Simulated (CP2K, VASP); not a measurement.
The input files of a VASP run:

### KPOINTS
```
Automatic mesh
0
Gamma
3 3 3
0 0 0
```

File POSCAR:
```
MgCl2
1
    1.8355560000     1.0597590000     6.1081820000
   -1.8355560000     1.0597590000     6.1081820000
    0.0000000000    -2.1195170000     6.1081820000
Mg Cl
1 2
Direct
  0.0000000000   0.0000000000   0.0000000000
  0.2581000000   0.2581000000   0.2581000000
  0.7419000000   0.7419000000   0.7419000000
```

**INCAR**
```
ALGO  =  Normal
EDIFF  =  1E-6
ENCUT  =  300
GGA  =  PS
ISIF  =  2
ISMEAR  =  -1
LASPH  =  .TRUE.
LCHARG  =  .FALSE.
LREAL  =  .FALSE.
LWAVE  =  .FALSE.
NELM  =  100
PREC  =  Accurate
SIGMA  =  0.01
SYSTEM  =  MgCl2
```

POTCAR, in this order: Mg Cl (PBE.64 set). Program: vasp_std.

### Question
Translate it to CP2K.

### Answer
One input that does it (PBEsol, GPW, DZVP-MOLOPT-SR-GTH basis, GTH-PBE potentials (GTH_POTENTIALS)):
```
&GLOBAL
  PROJECT bulk
  RUN_TYPE ENERGY_FORCE
  PRINT_LEVEL LOW
&END GLOBAL
&FORCE_EVAL
  METHOD Quickstep
  STRESS_TENSOR ANALYTICAL
  &DFT
    BASIS_SET_FILE_NAME BASIS_MOLOPT
    POTENTIAL_FILE_NAME GTH_POTENTIALS
    &QS
      METHOD GPW
      EPS_DEFAULT 1E-10
    &END QS
    &MGRID
      CUTOFF 1000
      REL_CUTOFF 40
      NGRIDS 5
    &END MGRID
    &SCF
      SCF_GUESS ATOMIC
      EPS_SCF 1E-6
      MAX_SCF 100
      ADDED_MOS 5
      &DIAGONALIZATION
        ALGORITHM STANDARD
      &END DIAGONALIZATION
      &MIXING
        METHOD BROYDEN_MIXING
        ALPHA 0.2
        NBUFFER 12
        BETA 1.5
      &END MIXING
      &SMEAR ON
        METHOD FERMI_DIRAC
        ELECTRONIC_TEMPERATURE [K] 116.05
      &END SMEAR
    &END SCF
    &KPOINTS
      SCHEME MONKHORST-PACK 3 3 3
    &END KPOINTS
    &XC
      &XC_FUNCTIONAL
        &PBE
          PARAMETRIZATION PBESOL
        &END PBE
      &END XC_FUNCTIONAL
    &END XC
    &PRINT
      &MO
        EIGENVALUES T
        OCCUPATION_NUMBERS T
        NDIGITS 8
        FILENAME mo
        &EACH
          QS_SCF 0
        &END EACH
        ADD_LAST NUMERIC
      &END MO
      &MULLIKEN OFF
      &END MULLIKEN
    &END PRINT
  &END DFT
  &SUBSYS
    &CELL
      ABC 6.46546500 6.46546540 6.46546525
      ALPHA_BETA_GAMMA 32.98640435 32.98640163 32.98640370
      PERIODIC XYZ
    &END CELL
    &COORD
      Mg       0.00000000     0.00000000     0.00000000
      Cl       4.46820836     1.32296692     0.80849283
      Cl      12.84371864     3.80282508     2.32398617
    &END COORD
    &KIND Mg
      BASIS_SET DZVP-MOLOPT-SR-GTH-q10
      POTENTIAL GTH-PBE-q10
    &END KIND
    &KIND Cl
      BASIS_SET DZVP-MOLOPT-SR-GTH-q7
      POTENTIAL GTH-PBE-q7
    &END KIND
  &END SUBSYS
  &PRINT
    &FORCES ON
    &END FORCES
    &STRESS_TENSOR ON
    &END STRESS_TENSOR
  &END PRINT
&END FORCE_EVAL
```
Both inputs were run and reached self-consistency, which says nothing on mesh or cut-off. Potentials, basis and cut-offs are each code's own, so they don't translate, and total energies aren't comparable.

The structure comes from a computed database's MgCl2 entry (R-3m), a phase known from measurement. The cell was not relaxed at this level, and it may have been scaled.
